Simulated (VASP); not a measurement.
Set up this calculation in VASP 6.6.1, as the native input.

```
Task                   : single point
Functional             : PBE
Dispersion             : D3(BJ)
Potentials or basis    : VASP PAW PBE potentials, release 64 (Si)
Cutoff                 : 520 eV
k mesh                 : 2 × 2 × 2
Occupations            : fermi-dirac, width 0.05 eV
Spin                   : no spin polarisation
Dipole correction      : no
Further INCAR settings : LREAL = Auto; ALGO = Normal; EDIFF = 1e-07; NBANDS = 48
```

The structure of Si (a cell with a defect) lies in POSCAR:

```
Si
1.0
    0.0000000000      5.4300000000      5.4300000000
    5.4300000000      0.0000000000      5.4300000000
    5.4300000000      5.4300000000      0.0000000000
Si
17
Direct
    0.0004418048     -0.0013364641      0.0004401473
    0.1219943831      0.1280938306      0.1219619705
   -0.0069202578      0.0023243094      0.5023348066
    0.1218345304      0.1279995396      0.6280194291
    0.0005342541      0.5005346225      0.0005313076
    0.1250501842      0.6250424494      0.1250730203
    0.0004284530      0.5004291897      0.4987019337
    0.1219762431      0.6219869245      0.6281003683
    0.5023776243      0.0023752302     -0.0070645488
    0.6280124309      0.1280072744      0.1218179558
    0.5018606814      0.0018581031      0.5018682320
    0.6246998158      0.1247462247      0.6245598527
    0.4986732044      0.5004389503      0.0004365562
    0.6280955801      0.6220003683      0.1219572744
    0.5023101289      0.4931272560      0.5023182320
    0.6280015654      0.6218402394      0.6280166667
    0.3746700737      0.8747220074      0.3745124309
```

The input as run:

INCAR

```
ALGO = Normal
EDIFF = 1E-7
ENCUT = 520
GGA = PE
ISIF = 2
ISMEAR = -1
IVDW = 12
LASPH = T
LCHARG = T
LELF = T
LREAL = Auto
LVHAR = T
LWAVE = F
NBANDS = 48
NELM = 100
PREC = Accurate
SIGMA = 0.05
```

KPOINTS

```
k-points
0
Gamma
  2 2 2
```

Potentials or basis: VASP PAW PBE potentials, release 64 (Si).

Run with:

```bash
$ cat potpaw_PBE.64/Si/POTCAR > POTCAR
$ mpirun -np 1 vasp_std > vasp.out
```

It gave:

```
Pressure                   : 2.4 GPa
Largest force              : 0.013 eV/Å
Band gap on the k mesh     : zero (band 34 reaches 6.92 eV, above the bottom of band 35 at 6.67 eV)
Dispersion energy per atom : -0.332 eV
```

Caveat: the k points lie up to 0.50 Å⁻¹ apart.

Wall time 2.5 min on 1 thread of Intel(R) Xeon(R) 6975P-C (Granite Rapids) (shared host), peak memory 0.47 GiB.
